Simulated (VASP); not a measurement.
NbAl2N3:

```
CELL_PARAMETERS angstrom
5.53982 0.00000 0.00000
-2.76991 4.79762 0.00000
0.00000 0.00000 2.91424
ATOMIC_POSITIONS crystal
Al 0.33333 0.66667 0.50000
Al 0.66667 0.33333 0.50000
Nb 0.00000 0.00000 0.50000
N 0.50000 0.50000 0.00000
N 0.50000 0.00000 0.00000
N 0.00000 0.50000 0.00000
```

The cell was built by a generator and needn't be a form met in nature.

```yaml
Program: VASP 6.6.1
Task: relaxation of cell and atoms
Functional: PBE
Potentials_or_basis: VASP PAW PBE potentials, release 64 (Al, Nb_sv, N)
Cutoff: 520 eV
k_mesh: 3 × 3 × 5
Occupations: gaussian, width 0.15 eV
Spin: no spin polarisation
```

At the start: pressure -27.8 GPa; volume 12.91 Å³/atom.

Task: Where does the relaxation end?

Result: Over 9 steps the energy falls by 293.9 meV/atom and the volume is 10.38 Å³/atom (-19.6 %); space group P6/mmm (No. 191, to 0.05 Å).

The path:
```csv
step,energy change (eV),largest force (eV/Å),pressure (GPa),volume (Å³)
1,0.0000,0.0000,-27.82,77.45
2,-0.5903,0.0000,39.35,54.75
3,-1.7405,0.0000,-2.47,63.50
4,-1.7425,0.0000,-1.39,63.16
5,-1.7419,0.0000,-0.45,62.89
6,-1.7601,0.0000,1.01,62.15
7,-1.7610,0.0000,1.32,61.93
8,-1.7612,0.0000,-1.07,62.63
9,-1.7633,0.0000,-0.05,62.30
```

Final structure:
```
Al Nb N
1.0
     5.21537    0.00000    0.00000
    -2.60769    4.51665    0.00000
     0.00000    0.00000    2.64459
Al Nb N
2 1 3
Direct
  0.33333 0.66667 0.50000
  0.66667 0.33333 0.50000
  0.00000 0.00000 0.50000
  0.50000 0.50000 0.00000
  0.50000 0.00000 0.00000
  0.00000 0.50000 0.00000
```

Caveat: the k mesh is coarse (spacing up to 0.44 Å⁻¹), so the values aren't converged; the volume moved by over 15 % at a fixed basis, so the end points are rough; the relaxation stopped at a loose force limit of 0.08 eV/Å, so its end isn't a converged minimum.

The PBE cell relaxation behind this (6 atoms in its input) needed 52 s (wall time) on one MPI rank of Intel Xeon 6975P-C (Granite Rapids). Command: `mpirun -np 1 vasp_std > vasp.out`. The host was shared with other jobs, which can slow a run.
